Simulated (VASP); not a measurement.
An input for the unnamed code (written as the equivalent of a VASP run, and not itself run):

Unnamed-code input:
```yaml
crystal:
  lattice:
    - [3.8419000, 0.0000000, 0.0000000]
    - [-1.9209500, 3.3271830, 0.0000000]
    - [0.0000000, 0.0000000, 6.4858800]
  atoms:
    - { symbol: Sn, position: [0.0091070, 0.0188620, 0.0051780] }
    - { symbol: Se, position: [0.6680540, 0.3212900, 0.7465050] }
    - { symbol: Se, position: [0.3228390, 0.6598480, 0.2483170] }
kpoints:
  mp_grid: { grid: [7, 7, 4] }
hamiltonian:
  xc: pbe
  pseudopotentials: { kind: paw }
scf:
  occupations: { method: fermi_dirac, width: 0.01 }
  max_iter: 100
output: { forces: true, stress: true, eigenvalues: true }
```

Write the VASP files for the same calculation (PBE).

Several could match; the one computed here: 
**POSCAR**
```
SnSe2
1.0
  3.8419000000   0.0000000000   0.0000000000
 -1.9209500000   3.3271830000   0.0000000000
  0.0000000000   0.0000000000   6.4858800000
Sn Se
1 2
Cart
 -0.0012447756   0.0627573257   0.0335838866
  1.9494146371   1.0689906261   4.8417418494
 -0.0272198615   2.1954350482   1.6105542640
```

**KPOINTS**
```
kpoints
0
G
  7 7 4
0 0 0
```

**INCAR**
```
ISMEAR=-1   ! Fermi-Dirac
PREC=Accurate
LREAL=.FALSE.   ! projection in real space or not
LWAVE=.FALSE.
NELM=100
LMAXMIX=4   ! l cut-off of mixed one-centre charges
SYSTEM=SnSe2
SIGMA=0.01   ! width (eV)
EDIFF=1E-6   ! SCF stop (eV)
ENCUT=300   ! plane-wave cut-off (eV)
LASPH=.TRUE.   ! aspherical one-centre terms
LCHARG=.FALSE.
GGA=PE   ! PBE
ISIF=2
ALGO=Normal   ! blocked Davidson
```

POTCAR, in this order: Sn_d Se (PBE.64 set). Program: vasp_std.

What does not carry over: each code has its own PAW files, so the cut-off isn't converted (ENCUT is set for VASP's; basis.ecutwfc is left out, and the unnamed code then takes the one that its files recommend); the unnamed code stops its SCF on the density residual and VASP on the energy change (EDIFF).

The structure comes from a computed database's SnSe2 entry; how it stands against other phases isn't given here. The cell was not relaxed at this level, atoms are displaced from their ideal sites.
